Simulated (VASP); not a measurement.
VASP runs on AlFe (space group Pm-3m) share one base input (PBE GGA, plane waves, VASP's PBE PAW potentials (set 64)) and change the settings named in each case.

**POSCAR**
```
AlFe
2.9075420
  1.0000000000   0.0000000000   0.0000000000
  0.0000000000   1.0000000000   0.0000000000
  0.0000000000   0.0000000000   1.0000000000
Al Fe
1 1
Direct
  0.0000000000   0.0000000000   0.0000000000
  0.5000000000   0.5000000000   0.5000000000
```

INCAR:
```
# general
SYSTEM =AlFe
PREC   =Accurate
ENCUT  =300
LREAL  =F
LASPH  =T

# electronic loop
EDIFF  =1E-6
NELM   =100
ALGO   =Normal
LMAXMIX=4

# smearing
ISMEAR =0
SIGMA  =0.1

# functional
GGA    =PE

# spin
ISPIN  =2

# ions
ISIF   =2

# output
LWAVE  =F
LCHARG =F
LORBIT =11
```

File KPOINTS:
```
Automatic mesh
0
Gamma
11 11 11
0 0 0
```

POTCAR, in this order: Al Fe (PBE.64 set). Program: vasp_std. The INCAR's line for the spin-polarised start is left out here.

```
change                                           E(σ→0) (eV/atom)  pressure (GPa)  moment (μB)    −TS (eV)
-----------------------------------------------  ----------------  --------------  -----------  ----------
base run                                                  -6.3167           -5.73         0.71     -0.0111
SIGMA = 0.05                                              -6.3170           -5.78         0.71     -0.0023
ISMEAR = -1                                               -6.3167           -5.37         0.71     -0.0772
ISMEAR = -1, SIGMA = 0.3                                  -6.3197      (withheld)   (withheld)  (withheld)
ISMEAR = 1                                                -6.3169           -5.80         0.71      0.0015
ISMEAR = 1, SIGMA = 0.2                                   -6.3164           -5.75         0.71      0.0009
ISMEAR = -5, SIGMA removed                                -6.3171           -5.54         0.76      0.0000
GGA removed, POTCAR Al Fe (LDA.64 set)                    -7.1019          -15.76         0.68     -0.0116
GGA = PS                                                  -6.8393          -10.66         0.71     -0.0112
GGA = RP                                                  -5.9224           -2.06         0.71     -0.0111
GGA = RE                                                  -6.0052           -3.00         0.71     -0.0111
GGA removed, LMIXTAU = .TRUE., METAGGA = R2SCAN          -10.6570      (withheld)   (withheld)  (withheld)
GGA = 91                                                  -6.2815           -5.75         0.70     -0.0111
```

Complete the blanks.

- ISMEAR = -1, SIGMA = 0.3, pressure (GPa): -4.15
- ISMEAR = -1, SIGMA = 0.3, moment (μB): 0.13
- ISMEAR = -1, SIGMA = 0.3, −TS (eV): -0.6542
- GGA removed, LMIXTAU = .TRUE., METAGGA = R2SCAN, pressure (GPa): 1.54
- GGA removed, LMIXTAU = .TRUE., METAGGA = R2SCAN, moment (μB): 1.96
- GGA removed, LMIXTAU = .TRUE., METAGGA = R2SCAN, −TS (eV): -0.0150

Energies of different potentials or functionals have different zeros.  The run has a spin-polarised start. At 300 eV the pressure can carry a Pulay error.

Left out are runs that ran out of time, are held back, or changed the cell or the kind of run, fixed moments of cells without a moment, rows past the twelfth, gaps on odd meshes, pressures of charged cells and columns that move by less than the noise.

The structure comes from a computed database's AlFe entry; how it stands against other phases isn't given here. The cell was not relaxed at this level, its lattice was scaled by up to 2.5 %. The spin order is the one that the start imposed; others were not tried in this run.
